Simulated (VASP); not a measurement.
# NbSiO4 (P4/mmm) in VASP: notebook

Runs on NbSiO4. Level: PBE. Tasks: relaxation of cell and atoms.

Program: VASP 6.6.1. These are calculated values, not measurements. Logs are shortened: lines on timing, memory, paths and dates and some standing lists are left out, and cuts for length are marked.

### Step 1. The crystal as given

It takes space group P4/mmm (No. 123, tetragonal). Conventional cell: a = 3.327 Å, b = 3.327 Å, c = 6.129 Å, α = 90.00°, β = 90.00°, γ = 90.00°. Nb (site symmetry 4/mmm) has 4 Si at 2.35 Å and 2 O at 2.38 Å as nearest neighbours. Around Si (site symmetry 4/mmm) lie 2 O at 2.10 Å and 4 Nb at 2.35 Å. Around O (site symmetry 4mm) lie 1 O at 1.92 Å and 1 Si at 2.10 Å. O (site symmetry 4mm) has 1 O at 1.37 Å as nearest neighbours.

The cell was built by a generator and needn't be a form met in nature.

### Step 2. Relaxation of cell and atoms, PBE

INCAR reads:

```
PREC = Normal ; ENCUT = 520
EDIFF = 1E-4 ; ISMEAR = 0
SIGMA = 0.15 ; LREAL = F
LASPH = T ; NELM = 60
ALGO = Fast ; ISIF = 3
LWAVE = F ; LCHARG = F
GGA = PE ; IBRION = 2
NSW = 24 ; EDIFFG = -0.08
KPAR = 2
```

KPOINTS reads:

```
regular mesh
0
Gamma
  4 4 3
```

POSCAR reads:

```
NbSiO4
1.0
    3.3265716900      0.0000000000      0.0000000000
    0.0000000000      3.3265716900      0.0000000000
    0.0000000000      0.0000000000      6.1292138300
Nb Si O
1 1 4
Direct
    0.0000000000      0.0000000000      0.0000000000
    0.5000000000      0.5000000000      0.0000000000
    0.5000000000      0.5000000000      0.6569803100
    0.5000000000      0.5000000000      0.3430196900
    0.0000000000      0.0000000000      0.3879315100
    0.0000000000      0.0000000000      0.6120684900
```

Potentials or basis: VASP PAW PBE potentials, release 64 (Nb_sv, Si, O).

Launch:

```bash
cat potpaw_PBE.64/Nb_sv/POTCAR potpaw_PBE.64/Si/POTCAR potpaw_PBE.64/O/POTCAR > POTCAR
mpirun -np 2 vasp_std > vasp.out
```

OUTCAR:

```text
PREC = Normal
   ENCUT = 520
   EDIFF = 1E-4
   ISMEAR = 0
   LREAL = F
   LASPH = T
   NELM = 60
   ISIF = 3
   GGA = PE
   IBRION = 2
   NSW = 24
   EDIFFG = -0.08

 ion  position               nearest neighbor table
   1  0.000  0.000  0.000-   2 2.35   2 2.35   2 2.35   2 2.35   6 2.38   5 2.38
   2  0.500  0.500  0.000-   3 2.10   4 2.10   1 2.35   1 2.35   1 2.35   1 2.35
   3  0.500  0.500  0.657-   4 1.92   2 2.10
   4  0.500  0.500  0.343-   3 1.92   2 2.10
   5  0.000  0.000  0.388-   6 1.37   1 2.38
   6  0.000  0.000  0.612-   5 1.37   1 2.38

  LATTYP: Found a simple tetragonal cell.
 ALAT       =     3.3265716900
 C/A-ratio  =     1.8425016507

  Lattice vectors:

 A1 = (   3.3265716900,   0.0000000000,   0.0000000000)
 A2 = (   0.0000000000,   3.3265716900,   0.0000000000)
 A3 = (   0.0000000000,   0.0000000000,   6.1292138300)

Analysis of symmetry for initial positions (statically):
=====================================================================
 Subroutine PRICEL returns:
 Original cell was already a primitive cell.

 Routine SETGRP: Setting up the symmetry group for a
 simple tetragonal supercell.

 Subroutine GETGRP returns: Found 16 space group operations
 (whereof 16 operations were pure point group operations)
 out of a pool of 16 trial point group operations.

The static configuration has the point symmetry D_4h.

Analysis of symmetry for dynamics (positions and initial velocities):
=====================================================================
 Subroutine PRICEL returns:
 Original cell was already a primitive cell.

 Routine SETGRP: Setting up the symmetry group for a
 simple tetragonal supercell.

 Subroutine GETGRP returns: Found 16 space group operations
 (whereof 16 operations were pure point group operations)
 out of a pool of 16 trial point group operations.

The dynamic configuration has the point symmetry D_4h.

 Subroutine INISYM returns: Found 16 space group operations
 (whereof 16 operations are pure point group operations),
 and found     1 'primitive' translations

----------------------------------------------------------------------------------------

                                     Primitive cell

  volume of cell :      67.8264

  direct lattice vectors                    reciprocal lattice vectors
     3.326571690  0.000000000  0.000000000     0.300609785  0.000000000  0.000000000
     0.000000000  3.326571690  0.000000000     0.000000000  0.300609785  0.000000000
     0.000000000  0.000000000  6.129213830     0.000000000  0.000000000  0.163153061

  length of vectors
     3.326571690  3.326571690  6.129213830     0.300609785  0.300609785  0.163153061

  position of ions in fractional coordinates (direct lattice)
     0.000000000  0.000000000  0.000000000
     0.500000000  0.500000000  0.000000000
     0.500000000  0.500000000  0.656980310
     0.500000000  0.500000000  0.343019690
     0.000000000  0.000000000  0.387931510
     0.000000000  0.000000000  0.612068490

  ion indices of the primitive-cell ions
   primitive index   ion index
                 1           1
                 2           2
                 3           3
                 4           4
                 5           5
                 6           6

----------------------------------------------------------------------------------------

 KPOINTS: regular mesh

Automatic generation of k-mesh.
 Grid dimensions read from file:
 generate k-points for:    4    4    3

 Generating k-lattice:

  Cartesian coordinates                     Fractional coordinates (reciprocal lattice)
     0.075152446  0.000000000  0.000000000     0.250000000  0.000000000  0.000000000
     0.000000000  0.075152446  0.000000000     0.000000000  0.250000000  0.000000000
     0.000000000  0.000000000  0.054384354     0.000000000  0.000000000  0.333333333

  Length of vectors
     0.075152446  0.075152446  0.054384354

  Shift w.r.t. Gamma in fractional coordinates (k-lattice)
     0.000000000  0.000000000  0.000000000

 Subroutine IBZKPT returns following result:
 ===========================================

 Found     12 irreducible k-points:

 Following reciprocal coordinates:
            Coordinates               Weight
  0.000000  0.000000  0.000000      1.000000
  0.250000  0.000000  0.000000      4.000000
  0.500000  0.000000  0.000000      2.000000
  0.250000  0.250000  0.000000      4.000000
  0.500000  0.250000  0.000000      4.000000
  0.500000  0.500000  0.000000      1.000000
  0.000000  0.000000  0.333333      2.000000
  0.250000  0.000000  0.333333      8.000000
  0.500000  0.000000  0.333333      4.000000
  0.250000  0.250000  0.333333      8.000000
  0.500000  0.250000  0.333333      8.000000
  0.500000  0.500000  0.333333      2.000000
   k-points           NKPTS =     12   k-points in BZ     NKDIM =     12   number of bands    NBANDS=     24
   number of dos      NEDOS =    301   number of ions     NIONS =      6
   total plane-waves  NPLWV =  14400
   dimension x,y,z NGX =    20 NGY =   20 NGZ =   36
   dimension x,y,z NGXF=    40 NGYF=   40 NGZF=   72
   ions per type =               1   1   4
   NGX,Y,Z   is equivalent  to a cutoff of  10.00, 10.00,  9.76 a.u.
   NGXF,Y,Z  is equivalent  to a cutoff of  19.99, 19.99, 19.53 a.u.
 SYSTEM =  unknown system
   PREC   = normal    normal or accurate (medium, high low for compatibility)
   ISTART =      0    job   : 0-new  1-cont  2-samecut
   ICHARG =      2    charge: 1-file 2-atom 10-const
   ISPIN  =      1    spin polarized calculation?
   LNONCOLLINEAR =      F non collinear calculations
   LSORBIT =      F    spin-orbit coupling
   LASPH  =      T    aspherical Exc in radial PAW
   ENCUT  =  520.0 eV  38.22 Ry    6.18 a.u.   6.19  6.19 11.40*2*pi/ulx,y,z
   NELM   =     60;   NELMIN=  2; NELMDL= -5     # of ELM steps
   EDIFF  = 0.1E-03   stopping-criterion for ELM
   LREAL  =      F    real-space projection
   EDIFFG = -.8E-01   stopping-criterion for IOM
   NSW    =     24    number of steps for IOM
   IBRION =      2    ionic relax: 0-MD 1-quasi-New 2-CG
   NFREE  =      1    steps in history (QN), initial steepest desc. (CG)
   ISIF   =      3    stress and relaxation
   ISYM   =      2    0-nonsym 1-usesym 2-fastsym
   POTIM  = 0.5000    time-step for ionic-motion
   TEBEG  =    0.0;   TEEND  =   0.0 temperature during run
   PSTRESS=    0.0 pullay stress
   NELECT =      41.0000    total number of electrons
   NUPDOWN=      -1.0000    fix difference up-down
   EMIN   =  10.00;   EMAX   =-10.00  energy-range for DOS
   EFERMI =   0.00;   METHOD = LEGACY
   ISMEAR =     0;   SIGMA  =   0.15  broadening in eV -4-tet -1-fermi 0-gaus
   EFERMI_NEDOS =   21; number of points for ismear=-14 and -15
   IALGO  =     68    algorithm
   IMIX   =      4    mixing-type and parameters
     AMIX     =   0.40;   BMIX     =  1.00
     AMIX_MAG =   1.60;   BMIX_MAG =  1.00
  volume/ion in A,a.u.               =      11.30        76.29
  Fermi-wavevector in a.u.,A,eV,Ry     =   1.384214  2.615785 26.069425  1.916049
  Thomas-Fermi vector in A             =   2.508739
   LORBIT       =      0    0 simple, 1 ext, 2 COOP (PROOUT), +10 PAW based schemes
   GGA     = PE    functional components
   LHFCALC =     F    Hartree Fock is set to
   AEXX    =    0.0000 exact exchange contribution
   IVDW    =     0    specifies the selected vdW correction
   LEPSILON=     F    determine dielectric tensor
   LRPA    =     F    only Hartree local field effects (RPA)
 conjugate gradient relaxation of ions
 non-spin polarized calculation
 RMM-DIIS sequential band-by-band and
 Gauss-broadening in eV      SIGMA  =   0.15
  energy-cutoff  :      520.00
  volume of cell :       67.83
 maximum number of plane-waves:      1864
   NGX = 13   NGY = 13   NGZ = 23

--------------------------------------- Ionic step        1  -------------------------------------------

 number of electron      40.9999946 magnetization

 Free energy of the ion-electron system (eV)
  ---------------------------------------------------
  ext. energy  EPLUGINS =         0.00000000
  ---------------------------------------------------
  free energy    TOTEN  =       -31.22941738 eV

  energy without entropy =      -31.19255771  energy(sigma->0) =      -31.21098755

------------------------ aborting loop because EDIFF is reached ----------------------------------------

  FORCE on cell =-STRESS in cart. coord.  units (eV):
  Direction    XX          YY          ZZ          XY          YZ          ZX
  --------------------------------------------------------------------------------------
  -------------------------------------------------------------------------------------
  Total       13.7200664     13.7200664    -19.7795244      0.0000000      0.0000000      0.0000000
  in kB      324.0919531    324.0919531   -467.2269435      0.0000000      0.0000000      0.0000000
  external PRESSURE =      60.3189876 kB  Pullay stress =       0.0000000 kB
[... 101 lines left out ...]
  FREE ENERGIE OF THE ION-ELECTRON SYSTEM (eV)
  ---------------------------------------------------
  free  energy   TOTEN  =       -31.2165726677 eV

  energy  without entropy=      -31.1744716073  energy(sigma->0) =      -31.19552214

 E-fermi :   3.4541     XC(G=0):  -9.8101

 val. band max:        3.4163718238   @ k =   0.2500   0.2500   0.3333
 cond. band min:       3.6602377077   @ k =   0.2500   0.0000   0.0000
 fundamental gap:      0.2438658840
 Fermi energy:         3.4540954381

 k-point     1 :       0.0000    0.0000    0.0000
  band No.  band energies     occupation
      1     -52.3860      2.00000
      2     -28.8689      2.00000
      3     -28.2807      2.00000
      4     -28.2807      2.00000
      5     -20.2464      2.00000
      6     -16.0310      2.00000
[... 313 lines left out ...]
     23       6.1584      0.00000
     24       6.1760      0.00000

[... ionic steps 4 to 14 ...]

--------------------------------------- Ionic step       15  -------------------------------------------

 number of electron      41.0000226 magnetization

------------------------ aborting loop because EDIFF is reached ----------------------------------------

  FORCE on cell =-STRESS in cart. coord.  units (eV):
  Direction    XX          YY          ZZ          XY          YZ          ZX
  --------------------------------------------------------------------------------------
  -------------------------------------------------------------------------------------
  Total       -0.4264000     -0.4264000     -0.1267731      0.0000000      0.0000000      0.0000000
  in kB       -8.3359232     -8.3359232     -2.4783561      0.0000000      0.0000000      0.0000000
  external PRESSURE =      -6.3834009 kB  Pullay stress =       0.0000000 kB
[... 65 lines left out ...]
  energy  without entropy=      -37.3856732655  energy(sigma->0) =      -37.41142033

--------------------------------------- Ionic step       17  -------------------------------------------

 number of electron      41.0000233 magnetization

 Free energy of the ion-electron system (eV)
  ---------------------------------------------------
  ext. energy  EPLUGINS =         0.00000000
  ---------------------------------------------------
  free energy    TOTEN  =       -37.46785172 eV

  energy without entropy =      -37.41993289  energy(sigma->0) =      -37.44389231

 E-fermi :   3.8097     XC(G=0): -10.0388

 val. band max:        3.7755623186   @ k =   0.0000   0.0000   0.3333
 cond. band min:       3.9316958738   @ k =   0.5000   0.0000   0.0000
 fundamental gap:      0.1561335552
 Fermi energy:         3.8096682148

 k-point     1 :       0.0000    0.0000    0.0000
  band No.  band energies     occupation
      1     -51.9615      2.00000
      2     -28.4761      2.00000
      3     -27.8606      2.00000
      4     -27.8606      2.00000
      5     -20.0862      2.00000
      6     -15.2830      2.00000
[... 346 lines left out ...]
  FREE ENERGIE OF THE ION-ELECTRON SYSTEM (eV)
  ---------------------------------------------------
  free  energy   TOTEN  =       -37.4678517238 eV

  energy  without entropy=      -37.4199328909  energy(sigma->0) =      -37.44389231

 reached required accuracy - stopping structural energy minimisation
```

Run time: 3.7 min. Hardware: 2 MPI ranks of Intel Xeon Platinum 8259CL at 2.50GHz (Skylake/Cascade Lake), shared host; peak memory 0.14 GiB.

Results:

```
Free energy                            : -37.4679 eV
Relaxed volume                         : 13.61 Å³/atom
Relaxed cell                           : a = 3.950 Å, b = 3.950 Å, c = 5.234 Å, α = 90.00°, β = 90.00°, γ = 90.00°
Space group after relaxing (to 0.05 Å) : P4/mmm (No. 123)
Energy gained by relaxing              : 1039.7 meV/atom
Ionic steps                            : 17
Pressure after relaxing                : -0.7 GPa
Largest force after relaxing           : 0.009 eV/Å
Band gap on the k mesh                 : none (metal or under the smearing width)
```

Forces on the atoms (eV/Å):
```
Nb   0.000  0.000  0.000
Si   0.000  0.000  0.000
O    0.000  0.000  0.002
O    0.000  0.000 -0.002
O    0.000  0.000 -0.009
O    0.000  0.000  0.009
```

The path:
| step | energy change (eV) | largest force (eV/Å) | pressure (GPa) | volume (Å³) |
| --- | --- | --- | --- | --- |
| 1 | 0.0000 | 5.0548 | 6.03 | 67.83 |
| 2 | 30.6397 | 257.6630 | 148.45 | 70.32 |
| 3 | 0.0128 | 5.2788 | 4.81 | 68.05 |
| 4 | -0.4499 | 4.7839 | 3.71 | 68.25 |
| 5 | -1.5474 | 19.2820 | 16.19 | 69.64 |
| 6 | -1.8802 | 2.4322 | 4.02 | 69.00 |
| 7 | -2.0577 | 10.2538 | 10.07 | 69.45 |
| 8 | -2.1282 | 5.2710 | 6.85 | 69.28 |
| 9 | -5.6996 | 2.2889 | 7.73 | 74.44 |
| 10 | -5.7108 | 1.4667 | 12.89 | 74.95 |
| 11 | -5.7346 | 1.7836 | 10.80 | 74.77 |
| 12 | -5.9546 | 1.8785 | -6.34 | 84.29 |
| 13 | -6.0810 | 1.8925 | -1.63 | 80.28 |
| 14 | -5.8212 | 5.2098 | 3.16 | 84.60 |
| 15 | -6.2099 | 1.1971 | -0.64 | 81.95 |
| 16 | -6.2078 | 1.5864 | -0.20 | 81.43 |
| 17 | -6.2384 | 0.0087 | -0.66 | 81.68 |

Final structure:
```cif
data_structure
_symmetry_space_group_name_H-M 'P 1'
_symmetry_Int_Tables_number 1
_cell_length_a 3.9503
_cell_length_b 3.9503
_cell_length_c 5.2344
_cell_angle_alpha 90.000
_cell_angle_beta 90.000
_cell_angle_gamma 90.000
_cell_volume 81.68
loop_
_atom_site_label
_atom_site_type_symbol
_atom_site_fract_x
_atom_site_fract_y
_atom_site_fract_z
_atom_site_occupancy
Nb1 Nb 0.00000 0.00000 0.00000 1
Si1 Si 0.50000 0.50000 0.00000 1
O1 O 0.50000 0.50000 0.70843 1
O2 O 0.50000 0.50000 0.29157 1
O3 O 0.00000 0.00000 0.37176 1
O4 O 0.00000 0.00000 0.62824 1
```

Caveat: the k mesh is coarse (spacing up to 0.47 Å⁻¹), so the values aren't converged; the volume moved by over 15 % at a fixed basis, so the end points are rough; an odd number of electrons without spin polarisation forces a metal; a magnetic or distorted state may lie lower; the relaxation stopped at a loose force limit of 0.08 eV/Å, so its end isn't a converged minimum.

(Continued in part 2 of 2.)
